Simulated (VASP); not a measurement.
# TiSi3Ni3Sn in VASP: a series of runs, part 2 of 2

VASP 6.6.1. Earlier steps stand in the parts before.

## (3) Single point, PBE

INCAR

```
PREC = Accurate
ENCUT = 520
EDIFF = 1E-7
ISMEAR = -1
SIGMA = 0.143
LREAL = Auto
LASPH = True
NELM = 80
ALGO = Normal
ISIF = 2
LWAVE = False
LCHARG = False
GGA = PE
NBANDS = 82
ISYM = 0
```

KPOINTS

```
Automatic mesh
0
Gamma
  1 1 1
  0.25 0.25 0.25
```

POSCAR

```
TiSi3Ni3Sn
1.0
    6.2479670000     -0.0655450000      0.0346490000
   -0.0655450000      6.3227860000     -0.0372930000
    0.0346490000     -0.0372930000      6.4352010000
Si Ni Sn Ti
6 6 2 2
Direct
    0.5017936024      0.9165377109      0.3994515159
    0.2932543365      0.8422139683      0.7351870930
    0.8171551383      0.2061270548      0.8950693984
    0.9893969546      1.1249116425      0.6103440615
    0.2560094631      0.2235053932      0.3342083199
    0.0379130597      0.8063749483      1.0408179156
    1.0287252757      0.5617688032      0.8311513101
    0.5668821299      0.1718418882      0.1190088081
    0.3968091280      0.5539344901      0.4266587539
    0.9126605328      0.1217281251      0.2192784393
    0.0945093908      0.8024009786      0.4357937357
    0.1775615282      0.1140223727      0.9462041523
    0.9062590379      0.4706837786      0.4113655876
    0.3525622177      0.4999636415      0.9990191784
    0.6314887664      0.8471705369      0.0016109950
    0.5310698410      0.2092718312      0.6350798266
```

Potentials or basis: VASP PAW PBE potentials, release 64 (Si, Ni, Sn_d, Ti_sv).

The run is started by

```sh
> cat potpaw_PBE.64/Si/POTCAR potpaw_PBE.64/Ni/POTCAR potpaw_PBE.64/Sn_d/POTCAR potpaw_PBE.64/Ti_sv/POTCAR > POTCAR
> mpirun -np 1 vasp_std > vasp.out
```

Wall time 2.5 min (1 thread of AMD EPYC 7R13, shared host); peak memory 0.3 GiB.

It converged, with:

* Free energy: -89.7603 eV
* Pressure: 3.9 GPa
* Largest force: 3.839 eV/Å

Forces in eV/Å, atoms in the order of the input:
```
Si   0.295 -0.580 -0.591
Si   0.317 -0.265 -0.394
Si   0.875  1.543  1.154
Si   1.130 -2.045 -0.978
Si   0.521 -0.724 -0.280
Si  -0.960  1.434  2.492
Ni  -1.915 -1.731 -2.841
Ni  -2.771  1.010  1.208
Ni   0.241  0.243 -0.263
Ni   1.063 -1.339  1.952
Ni   0.276  1.427 -0.388
Ni   1.324  1.312 -0.765
Sn  -1.795  1.402 -0.458
Sn   1.793 -0.739  0.541
Ti  -0.108 -1.103 -0.492
Ti  -0.287  0.155  0.105
```

Stress tensor (GPa, compression positive):
```
 6.32 -2.93 -1.54
-2.93  5.05 -0.66
-1.54 -0.66  0.21
```

Levels at points of the mesh, in eV from the Fermi level:
| k point | band 64 | band 65 | band 66 | band 67 | band 68 | band 69 | band 70 | band 71 | band 72 | band 73 |
| --- | --- | --- | --- | --- | --- | --- | --- | --- | --- | --- |
| (0.25, 0.25, 0.25) | -0.78 | -0.67 | -0.50 | -0.33 | -0.17 | 0.12 | 0.44 | 0.60 | 0.71 | 0.89 |

Caveat: the k points lie up to 1.01 Å⁻¹ apart; the atoms stand as in a frame of molecular dynamics; spin-orbit coupling is left out, which moves the levels of the heavy elements. Spin polarisation is off, so any magnetic state and its effect on volume and gap are missing.

## (4) Single point, PBE

Edit INCAR of step 3 so:

```diff
@@ -11,5 +11,7 @@
 LWAVE = False
-LCHARG = False
+LCHARG = True
 GGA = PE
+LELF = True
+LVHAR = True
+ISYM = 0
 NBANDS = 82
-ISYM = 0
```

KPOINTS is that of step 3.

POSCAR

```
TiSi3Ni3Sn
1.0
    6.2479670000     -0.0655450000      0.0346490000
   -0.0655450000      6.3227860000     -0.0372930000
    0.0346490000     -0.0372930000      6.4352010000
Si Ni Sn Ti
6 6 2 2
Direct
    0.5744909427      0.8701925675      0.3812612154
    0.3350542613      0.7915102451      0.6933409689
    0.8214076585      0.3174659811      0.9250877020
    0.9840139878      1.1799565250      0.6006328346
    0.2681418426      0.1545244738      0.3365731443
    0.1440127480      0.8448388336      1.0543757183
    0.9908308217      0.5820812834      0.7920355961
    0.5439290991      0.1760259728      0.1207123037
    0.4068628418      0.4965548335      0.4096244436
    0.8875125733      0.1042569895      0.2255549800
    0.0954358328      0.8370005267      0.4238294195
    0.1972224354      0.1620198036      0.8760518350
    0.8388358453      0.5273964227      0.3731859147
    0.3848364347      0.5108347504      0.9505994238
    0.7215678107      0.8061601775     -0.0252561609
    0.5537139448      0.1546527079      0.6435469271
```

The run is started by

```sh
> cat potpaw_PBE.64/Si/POTCAR potpaw_PBE.64/Ni/POTCAR potpaw_PBE.64/Sn_d/POTCAR potpaw_PBE.64/Ti_sv/POTCAR > POTCAR
> mpirun -np 1 vasp_std > vasp.out
```

Run time: 2.7 min. Hardware: 1 thread of AMD EPYC 7R13, shared host; peak memory 0.3 GiB.

It converged, with:

| Quantity | Value |
| --- | --- |
| Free energy | -90.9472 eV |
| Pressure | -4.0 GPa |
| Largest force | 2.118 eV/Å |

Forces on the atoms (eV/Å):
```
Si  -0.232 -0.086 -0.693
Si   0.321  1.252 -1.199
Si  -0.301 -1.375  0.776
Si  -0.144 -0.553 -0.366
Si  -0.415  0.547 -0.036
Si  -1.191  0.379  0.547
Ni   0.936  1.052 -0.642
Ni  -0.768 -0.196 -0.404
Ni   0.134  0.575 -0.175
Ni   1.235 -0.202  0.614
Ni   0.378 -0.071  0.214
Ni  -0.073 -0.676  0.703
Sn  -0.436 -0.676  0.029
Sn   0.530 -1.682  1.174
Ti   0.128  0.791 -0.557
Ti  -0.103  0.922  0.015
```

Stress tensor (GPa, compression positive):
```
-0.43 -2.91 -2.24
-2.91 -4.88 -3.68
-2.24 -3.68 -6.75
```

Levels at points of the mesh, in eV from the Fermi level:
```tsv
k point	band 66	band 67	band 68	band 69	band 70	band 71
(0.25, 0.25, 0.25)	-0.53	-0.29	-0.20	0.12	0.43	0.68
```

Caveat: the k points lie up to 1.01 Å⁻¹ apart; the atoms stand as in a frame of molecular dynamics; spin-orbit coupling is left out, which moves the levels of the heavy elements.

## (5) Single point, PBE

INCAR

```
ALGO = Normal
EDIFF = 1E-6
ENCUT = 520
GGA = PE
ISIF = 2
ISMEAR = -1
ISYM = 0
LASPH = T
LCHARG = F
LREAL = Auto
LWAVE = F
NBANDS = 82
NELM = 80
PREC = Accurate
SIGMA = 0.0793
```

KPOINTS is that of step 4.

POSCAR

```
TiSi3Ni3Sn
1.0
    6.2479670000     -0.0655450000      0.0346490000
   -0.0655450000      6.3227860000     -0.0372930000
    0.0346490000     -0.0372930000      6.4352010000
Si Ni Sn Ti
6 6 2 2
Direct
    0.5391086430      0.8843503639      0.3659191846
    0.3797900222      0.8092121178      0.7100719314
    0.8126420627      0.2966139523      0.9055029345
    1.0364762484      0.2261978211      0.5733135188
    0.2740238947      0.1597913859      0.3137543717
    0.0786060479      0.8166748635      0.0590770412
    1.0133029589      0.6123245538      0.7431199873
    0.5289342857      0.1033598652      0.0671523011
    0.3708756917      0.5321070994      0.3817679352
    0.9048888167      0.1621813662      0.2210370332
    0.1144182163      0.8450443508      0.4190075434
    0.2012849895      0.0925004726      0.8538189089
    0.8245221697      0.5433904552      0.3997870139
    0.3694233305      0.4722058412      0.9681074179
    0.6907308930      0.8148432119      0.9248195687
    0.5975734962      0.1877100971      0.5956297167
```

The run is started by

```sh
> cat potpaw_PBE.64/Si/POTCAR potpaw_PBE.64/Ni/POTCAR potpaw_PBE.64/Sn_d/POTCAR potpaw_PBE.64/Ti_sv/POTCAR > POTCAR
> mpirun -np 1 vasp_std > vasp.out
```

Wall time 2.6 min (1 thread of AMD EPYC 7R13, shared host); peak memory 0.3 GiB.

It converged, with:

* Free energy: -91.0577 eV
* Pressure: -3.8 GPa
* Largest force: 2.278 eV/Å

Forces in eV/Å, atoms in the order of the input:
```
Si   0.071 -0.834 -0.979
Si  -1.737 -0.070 -1.473
Si   0.981  0.171  0.042
Si  -0.465 -0.181  0.830
Si   0.661  0.988 -0.914
Si  -0.295 -0.121  0.525
Ni   0.495 -0.520  1.037
Ni   0.102  0.391 -0.300
Ni   0.381  0.178  0.629
Ni   0.112 -0.819  0.262
Ni   0.016  0.104  0.273
Ni  -0.199  0.224  0.397
Sn  -0.590  0.966 -1.136
Sn  -0.349 -0.119  0.219
Ti   1.978 -0.463  0.182
Ti  -1.160  0.104  0.407
```

Stress tensor (GPa, compression positive):
```
-1.10 -4.72 -0.96
-4.72 -5.29 -3.46
-0.96 -3.46 -5.15
```

Levels at points of the mesh, in eV from the Fermi level:
| k point | band 66 | band 67 | band 68 | band 69 | band 70 | band 71 |
| --- | --- | --- | --- | --- | --- | --- |
| (0.25, 0.25, 0.25) | -0.47 | -0.28 | -0.21 | 0.18 | 0.41 | 0.61 |

Caveat: the k points lie up to 1.01 Å⁻¹ apart; the atoms stand as in a frame of molecular dynamics; spin-orbit coupling is left out, which moves the levels of the heavy elements.

## (6) Single point, PBE

INCAR

```
SYSTEM = TiSi3Ni3Sn
  ALGO = Normal
  EDIFF = 1E-6
  ENCUT = 520
  GGA = PE
  ISIF = 2
  ISMEAR = -1
  ISYM = 0
  LASPH = .TRUE.
  LCHARG = .TRUE.
  LELF = .TRUE.
  LREAL = Auto
  LVHAR = .TRUE.
  LWAVE = .FALSE.
  NBANDS = 82
  NELM = 100
  PREC = Accurate
  SIGMA = 0.0793
```

KPOINTS is that of step 5.

POSCAR

```
TiSi3Ni3Sn
1.0
    6.2479670000     -0.0655450000      0.0346490000
   -0.0655450000      6.3227860000     -0.0372930000
    0.0346490000     -0.0372930000      6.4352010000
Si Ni Sn Ti
6 6 2 2
Direct
    0.5695233215      0.9136599535      0.3952472824
    0.3442199119      0.7896477116      0.6841123465
    0.7894959677      0.2861379836      0.9200312000
    0.9537246220      0.1955075745      0.5571467713
    0.2522370944      0.1983191437      0.3172612872
    0.1011686290      0.8121232195      0.0907201064
    0.9995272594      0.6105119693      0.7714991657
    0.4895003477      0.0701716237      0.0474582244
    0.3547208986      0.5630663494      0.3933941937
    0.9004059178      0.0845351944      0.1938121912
    0.0915654456      0.8732440794      0.4564605271
    0.1520453952      0.1073496436      0.8685278314
    0.8341325052      0.5433332323      0.3347689791
    0.3386902072      0.4673255063      0.9936105637
    0.7274891179      0.8339419973      0.8611136511
    0.5129398727      0.2165833301      0.6482021600
```

Potentials or basis: VASP PAW PBE potentials, release 64 (Si, Ni, Sn_d, Ti_sv).

The run is started by

```sh
> cat potpaw_PBE.64/Si/POTCAR potpaw_PBE.64/Ni/POTCAR potpaw_PBE.64/Sn_d/POTCAR potpaw_PBE.64/Ti_sv/POTCAR > POTCAR
> mpirun -np 1 vasp_std > vasp.out
```

Run time: 2.5 min. Hardware: 1 thread of AMD EPYC 7R13, shared host; peak memory 0.3 GiB.

Results (log left out):

| Quantity | Value |
| --- | --- |
| Free energy | -91.9992 eV |
| Pressure | -6.0 GPa |
| Largest force | 1.382 eV/Å |

Forces in eV/Å, atoms in the order of the input:
```
Si  -0.157 -0.191 -1.360
Si   0.170  0.183  1.043
Si   0.836 -0.290 -0.056
Si  -0.355 -0.432  1.223
Si   0.711 -0.283 -0.037
Si   0.221  0.124 -0.385
Ni   0.256 -0.942 -0.255
Ni   0.197 -0.267  0.128
Ni   0.581  0.103 -0.179
Ni  -0.657  0.514  0.553
Ni  -0.444 -0.160  0.229
Ni  -0.378  0.099 -0.754
Sn  -0.816  0.255  0.490
Sn   0.702  0.259 -0.129
Ti  -0.072  0.508  0.256
Ti  -0.794  0.519 -0.768
```

Stress tensor (GPa, compression positive):
```
-5.40 -6.63 -3.98
-6.63 -7.86 -2.63
-3.98 -2.63 -4.88
```

Levels at points of the mesh, in eV from the Fermi level:
```
           k point  band 66  band 67  band 68  band 69  band 70  band 71
(0.25, 0.25, 0.25)    -0.63    -0.54    -0.23     0.24     0.39     0.54
```

Caveat: the k points lie up to 1.01 Å⁻¹ apart; the atoms stand as in a frame of molecular dynamics; spin-orbit coupling is left out, which moves the levels of the heavy elements.

## (7) Summary

```csv
cell,smearing,pressure (GPa),largest force (eV/Å)
"as given, atomic positions A",fermi-dirac 0.143 eV,3.9,4.56
"as given, atomic positions B",fermi-dirac 0.143 eV,3.9,3.84
"as given, atomic positions C",fermi-dirac 0.143 eV,-4.0,2.12
"as given, atomic positions D",fermi-dirac 0.0793 eV,-3.8,2.28
"as given, atomic positions E",fermi-dirac 0.0793 eV,-6.0,1.38
```

Alike in all rows: task single point; level PBE; potentials or basis VASP PAW PBE potentials, release 64 (Si, Ni, Sn_d, Ti_sv); no spin polarisation; k mesh 1 × 1 × 1, shifted; cutoff (eV) 520.

Caveats: all runs use coarse meshes; the atoms stand as in a frame of molecular dynamics; spin-orbit coupling is left out, which moves the levels of the heavy elements.

Absolute energies hang on the potentials; compare differences alone.
